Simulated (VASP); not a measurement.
# SrAl3 (Pm-3m) in VASP: notebook

The runs below take SrAl3 through single point, relaxation of cell and atoms, with LDA.

Program: VASP 6.6.1. These are calculated values, not measurements. Logs are shortened: lines on timing, memory, paths and dates and some standing lists are left out, and cuts for length are marked.

## (1) The cell of the first run

It takes space group Pm-3m (No. 221, cubic). Conventional cell: a = 4.376 Å, b = 4.376 Å, c = 4.376 Å, α = 90.00°, β = 90.00°, γ = 90.00°. Sr (site symmetry m-3m) has 12 Al at 3.09 Å within 4.1 Å. Within 4.1 Å of Al (site symmetry 4/mmm) lie 4 Sr at 3.09 Å and 8 Al at 3.09 Å.

## (2) Single point, LDA

The input, INCAR:

```
PREC     = Accurate       # precision mode
ENCUT    = 520            # plane-wave cutoff, eV
EDIFF    = 1E-7           # SCF threshold, eV
ISMEAR   = 0              # smearing method
SIGMA    = 0.1            # smearing width, eV
LREAL    = False          # projectors in reciprocal space
LASPH    = True           # aspherical terms in the spheres
NELM     = 60             # most SCF steps
ALGO     = Normal         # electronic algorithm
ISIF     = 2              # what is computed and relaxed
LWAVE    = False          # write WAVECAR
LCHARG   = True           # write CHGCAR
LELF     = True           # ELF
LVHAR    = True         
NBANDS   = 18             # bands
```

The input, KPOINTS:

```
Automatic mesh
0
Gamma
  8 8 8
```

The input, POSCAR:

```
SrAl3
1.0
    4.3764132974      0.0000000000      0.0000000000
    0.0000000000      4.3764132974      0.0000000000
    0.0000000000      0.0000000000      4.3764132974
Sr Al
1 3
Direct
    0.0000000000      0.0000000000      0.0000000000
    0.0000000000      0.5000000000      0.5000000000
    0.5000000000      0.0000000000      0.5000000000
    0.5000000000      0.5000000000      0.0000000000
```

Potentials or basis: VASP PAW LDA potentials, release 64 (Sr_sv, Al).

Launch:

```sh
cat potpaw_LDA.64/Sr_sv/POTCAR potpaw_LDA.64/Al/POTCAR > POTCAR
mpirun -np 1 vasp_std > vasp.out
```

OUTCAR:

```text
PREC = Accurate
   ENCUT = 520
   EDIFF = 1E-7
   ISMEAR = 0
   LREAL = False
   LASPH = True
   NELM = 60
   ISIF = 2

 ion  position               nearest neighbor table
   1  0.000  0.000  0.000-   2 3.09   3 3.09   4 3.09   2 3.09   3 3.09   2 3.09   4 3.09   2 3.09
                             3 3.09   4 3.09   3 3.09   4 3.09
   2  0.000  0.500  0.500-   1 3.09   3 3.09   4 3.09   1 3.09   4 3.09   1 3.09   3 3.09   1 3.09
                             3 3.09   4 3.09   4 3.09   3 3.09
   3  0.500  0.000  0.500-   1 3.09   2 3.09   4 3.09   1 3.09   4 3.09   2 3.09   4 3.09   4 3.09
                             1 3.09   2 3.09   1 3.09   2 3.09
   4  0.500  0.500  0.000-   1 3.09   2 3.09   3 3.09   2 3.09   3 3.09   1 3.09   3 3.09   3 3.09
                             1 3.09   2 3.09   2 3.09   1 3.09

  LATTYP: Found a simple cubic cell.
 ALAT       =     4.3764132974

  Lattice vectors:

 A1 = (   4.3764132974,   0.0000000000,   0.0000000000)
 A2 = (   0.0000000000,   4.3764132974,   0.0000000000)
 A3 = (   0.0000000000,   0.0000000000,   4.3764132974)

Analysis of symmetry for initial positions (statically):
=====================================================================
 Subroutine PRICEL returns:
 Original cell was already a primitive cell.

 Routine SETGRP: Setting up the symmetry group for a
 simple cubic supercell.

 Subroutine GETGRP returns: Found 48 space group operations
 (whereof 48 operations were pure point group operations)
 out of a pool of 48 trial point group operations.

The static configuration has the point symmetry O_h .

Analysis of symmetry for dynamics (positions and initial velocities):
=====================================================================
 Subroutine PRICEL returns:
 Original cell was already a primitive cell.

 Routine SETGRP: Setting up the symmetry group for a
 simple cubic supercell.

 Subroutine GETGRP returns: Found 48 space group operations
 (whereof 48 operations were pure point group operations)
 out of a pool of 48 trial point group operations.

The dynamic configuration has the point symmetry O_h .

 Subroutine INISYM returns: Found 48 space group operations
 (whereof 48 operations are pure point group operations),
 and found     1 'primitive' translations

----------------------------------------------------------------------------------------

                                     Primitive cell

  volume of cell :      83.8214
[... 89 lines left out ...]
   LSORBIT =      F    spin-orbit coupling
   LASPH  =      T    aspherical Exc in radial PAW
   ENCUT  =  520.0 eV  38.22 Ry    6.18 a.u.   8.14  8.14  8.14*2*pi/ulx,y,z
   NELM   =     60;   NELMIN=  2; NELMDL= -5     # of ELM steps
   EDIFF  = 0.1E-06   stopping-criterion for ELM
   LREAL  =      F    real-space projection
   EDIFFG = 0.1E-05   stopping-criterion for IOM
   NSW    =      0    number of steps for IOM
   IBRION =     -1    ionic relax: 0-MD 1-quasi-New 2-CG
   NFREE  =      0    steps in history (QN), initial steepest desc. (CG)
   ISIF   =      2    stress and relaxation
   ISYM   =      2    0-nonsym 1-usesym 2-fastsym
   POTIM  = 0.5000    time-step for ionic-motion
   TEBEG  =    0.0;   TEEND  =   0.0 temperature during run
   PSTRESS=    0.0 pullay stress
   NELECT =      19.0000    total number of electrons
   NUPDOWN=      -1.0000    fix difference up-down
   EMIN   =  10.00;   EMAX   =-10.00  energy-range for DOS
   EFERMI =   0.00;   METHOD = LEGACY
   ISMEAR =     0;   SIGMA  =   0.10  broadening in eV -4-tet -1-fermi 0-gaus
   EFERMI_NEDOS =   21; number of points for ismear=-14 and -15
   IALGO  =     38    algorithm
   IMIX   =      4    mixing-type and parameters
     AMIX     =   0.40;   BMIX     =  1.00
     AMIX_MAG =   1.60;   BMIX_MAG =  1.00
  volume/ion in A,a.u.               =      20.96       141.41
  Fermi-wavevector in a.u.,A,eV,Ry     =   0.998177  1.886282 13.556273  0.996358
  Thomas-Fermi vector in A             =   2.130383
   LORBIT       =      0    0 simple, 1 ext, 2 COOP (PROOUT), +10 PAW based schemes
   GGA     = CA    functional components
   LHFCALC =     F    Hartree Fock is set to
   AEXX    =    0.0000 exact exchange contribution
   IVDW    =     0    specifies the selected vdW correction
   LEPSILON=     F    determine dielectric tensor
   LRPA    =     F    only Hartree local field effects (RPA)
 non-spin polarized calculation
 Gauss-broadening in eV      SIGMA  =   0.10
  energy-cutoff  :      520.00
  volume of cell :       83.82
 maximum number of plane-waves:      2301
 NGX is ok and might be reduce to    36
   NGX = 17   NGY = 17   NGZ = 17

 number of electron      18.9999999 magnetization

 Free energy of the ion-electron system (eV)
  ---------------------------------------------------
  ext. energy  EPLUGINS =         0.00000000
  ---------------------------------------------------
  free energy    TOTEN  =       -14.66906206 eV

  energy without entropy =      -14.66096653  energy(sigma->0) =      -14.66501430

 E-fermi :   5.2126     XC(G=0):  -9.9438

 val. band max:        5.1511716622   @ k =   0.5000   0.2500   0.1250
 cond. band min:       5.2801352634   @ k =   0.3750   0.3750   0.1250
 fundamental gap:      0.1289636012
 Fermi energy:         5.2126117865

 k-point     1 :       0.0000    0.0000    0.0000
  band No.  band energies     occupation
      1     -28.7280      2.00000
      2     -11.0548      2.00000
      3     -11.0548      2.00000
      4     -11.0548      2.00000
      5      -3.2128      2.00000
      6       2.9498      2.00000
[... 481 lines left out ...]
      5      -0.6775      2.00000
      6       0.4986      2.00000
[... 10 lines left out ...]
     17      11.4962      0.00000
     18      11.5635      0.00000

 [... further k-points ...]
[... 5 lines left out ...]
  --------------------------------------------------------------------------------------
  -------------------------------------------------------------------------------------
  Total        0.0989102      0.0989102      0.0989102      0.0000000      0.0000000      0.0000000
  in kB        1.8905870      1.8905870      1.8905870      0.0000000      0.0000000      0.0000000
  external PRESSURE =       1.8905870 kB  Pullay stress =       0.0000000 kB

 VOLUME and BASIS-vectors are now :
 -----------------------------------------------------------------------------
  energy-cutoff  :      520.00
  volume of cell :       83.82
      direct lattice vectors                 reciprocal lattice vectors
     4.376413297  0.000000000  0.000000000     0.228497615  0.000000000  0.000000000
     0.000000000  4.376413297  0.000000000     0.000000000  0.228497615  0.000000000
     0.000000000  0.000000000  4.376413297     0.000000000  0.000000000  0.228497615

 POSITION                                       TOTAL-FORCE (eV/Angst)
 -----------------------------------------------------------------------------------
      0.00000      0.00000      0.00000         0.000000      0.000000      0.000000
      0.00000      2.18821      2.18821         0.000000      0.000000      0.000000
      2.18821      0.00000      2.18821         0.000000      0.000000      0.000000
      2.18821      2.18821      0.00000         0.000000      0.000000      0.000000
 -----------------------------------------------------------------------------------
    total drift:                                0.000000     -0.000000     -0.000000

  FREE ENERGIE OF THE ION-ELECTRON SYSTEM (eV)
  ---------------------------------------------------
  free  energy   TOTEN  =       -14.6690620636 eV

  energy  without entropy=      -14.6609665265  energy(sigma->0) =      -14.66501430
```

OSZICAR:

```text
N       E                     dE             d eps       ncg     rms          rms(c)
DAV:   1     0.497612524170E+02    0.49761E+02   -0.76674E+03  1260   0.883E+02
DAV:   2    -0.120194825319E+02   -0.61781E+02   -0.59088E+02  1588   0.163E+02
DAV:   3    -0.148586038862E+02   -0.28391E+01   -0.28188E+01  1966   0.273E+01
DAV:   4    -0.149410492502E+02   -0.82445E-01   -0.82384E-01  1712   0.410E+00
DAV:   5    -0.149420558996E+02   -0.10066E-02   -0.10066E-02  1718   0.473E-01    0.318E+01
DAV:   6    -0.147275829201E+02    0.21447E+00   -0.22362E-01  1576   0.223E+00    0.165E+01
DAV:   7    -0.146734935197E+02    0.54089E-01   -0.17063E-01  1656   0.194E+00    0.159E+00
DAV:   8    -0.146689091489E+02    0.45844E-02   -0.17625E-02  1594   0.705E-01    0.409E-01
DAV:   9    -0.146690444239E+02   -0.13527E-03   -0.11841E-03  1794   0.174E-01    0.906E-02
DAV:  10    -0.146690668674E+02   -0.22444E-04   -0.99643E-05  1728   0.579E-02    0.960E-02
DAV:  11    -0.146690619528E+02    0.49146E-05   -0.86069E-06  1760   0.162E-02    0.522E-03
DAV:  12    -0.146690621484E+02   -0.19562E-06   -0.12442E-06  1750   0.583E-03    0.464E-03
DAV:  13    -0.146690620636E+02    0.84813E-07   -0.10441E-07  1140   0.173E-03
   1 F= -.14669062E+02 E0= -.14665014E+02  d E =-.809554E-02
```

stdout:

```text
POSCAR found type information on POSCAR SrAl
 POSCAR found :  2 types and       4 ions
 scaLAPACK will be used
 LDA part: xc-table for (Slater(with rela. corr.)+CA(PZ))
 , standard interpolation
 POSCAR, INCAR and KPOINTS ok, starting setup
 FFT: planning ... GRIDC
 FFT: planning ... GRID_SOFT
 FFT: planning ... GRID
 WAVECAR not read
 entering main loop
```

It took 24 s on 1 thread of Intel Xeon 6975P-C (Granite Rapids), shared host; peak memory 0.19 GiB.

Results:

* Free energy: -14.6691 eV
* Pressure: 0.2 GPa

Levels at points of the mesh, in eV from the Fermi level:
```
           k point  band 5  band 6  band 7  band 8  band 9  band 10  band 11  band 12  band 13  band 14
(0.00, 0.00, 0.00)   -8.43   -2.26   -2.26   -0.84   -0.84    -0.84     2.52     3.20     3.20     3.20
(0.50, 0.00, 0.00)   -6.55   -6.00   -1.01   -1.01   -0.59    -0.16     1.79     1.79     2.21     3.74
(0.50, 0.50, 0.00)   -5.80   -4.33   -4.33   -3.00    0.29     0.29     1.39     1.84     3.25     3.25
(0.50, 0.50, 0.50)   -4.35   -4.35   -4.35   -3.43   -1.28    -1.28    -1.28     2.89     5.75     5.75
```

## (3) Relaxation of cell and atoms, LDA

The input, INCAR:

```
SYSTEM = SrAl3
PREC     = Accurate       ! precision mode
ENCUT    = 600            ! plane-wave cutoff, eV
EDIFF    = 1E-7           ! SCF threshold, eV
ISMEAR   = 0              ! smearing method
SIGMA    = 0.1            ! smearing width, eV
LREAL    = .FALSE.        ! projectors in reciprocal space
LASPH    = .TRUE.         ! aspherical terms in the spheres
NELM     = 60             ! most SCF steps
ALGO     = Normal         ! electronic algorithm
ISIF     = 3              ! what is computed and relaxed
LWAVE    = .FALSE.        ! write WAVECAR
LCHARG   = .FALSE.        ! write CHGCAR
IBRION   = 2              ! ionic algorithm
NSW      = 100            ! ionic steps
EDIFFG   = -0.003         ! ionic threshold
```

The input, KPOINTS:

```
Automatic mesh
0
G
  8 8 8
  0 0 0
```

POSCAR is that of step 2.

Potentials or basis: VASP PAW LDA potentials, release 64 (Sr_sv, Al).

Launch:

```sh
cat potpaw_LDA.64/Sr_sv/POTCAR potpaw_LDA.64/Al/POTCAR > POTCAR
mpirun -np 1 vasp_std > vasp.out
```

Wall time 26 s (1 thread of Intel Xeon 6975P-C (Granite Rapids), shared host); peak memory 0.21 GiB.

It converged, with:

```yaml
Free_energy: -14.6693 eV
Relaxed_volume: 21.03 Å³/atom
Relaxed_cell: a = 4.382 Å, b = 4.382 Å, c = 4.382 Å, α = 90.00°, β = 90.00°, γ = 90.00°
Space_group_after_relaxing_to_0.05_Å: Pm-3m (No. 221)
Energy_gained_by_relaxing: 0.0 meV/atom
Ionic_steps: 2
Pressure_after_relaxing: 0.0 GPa
```

Step by step:
| step | energy change (eV) | largest force (eV/Å) | pressure (GPa) | volume (Å³) |
| --- | --- | --- | --- | --- |
| 1 | 0.0000 | 0.0000 | 0.19 | 83.82 |
| 2 | -0.0002 | 0.0000 | -0.01 | 84.12 |

Final structure:
```
Sr Al
1.0
     4.38165    0.00000    0.00000
     0.00000    4.38165    0.00000
     0.00000    0.00000    4.38165
Sr Al
1 3
Direct
  0.00000 0.00000 0.00000
  0.00000 0.50000 0.50000
  0.50000 0.00000 0.50000
  0.50000 0.50000 0.00000
```

Levels at points of the mesh, in eV from the Fermi level:
```csv
k point,band 5,band 6,band 7,band 8,band 9,band 10,band 11,band 12,band 13
"(0.00, 0.00, 0.00)",-8.41,-2.26,-2.26,-0.84,-0.84,-0.84,2.52,3.20,3.20
"(0.50, 0.00, 0.00)",-6.54,-5.99,-1.00,-1.00,-0.59,-0.18,1.79,1.79,2.21
"(0.50, 0.50, 0.00)",-5.79,-4.33,-4.33,-2.99,0.29,0.29,1.39,1.84,3.24
"(0.50, 0.50, 0.50)",-4.35,-4.35,-4.35,-3.42,-1.28,-1.28,-1.28,2.87,5.74
```
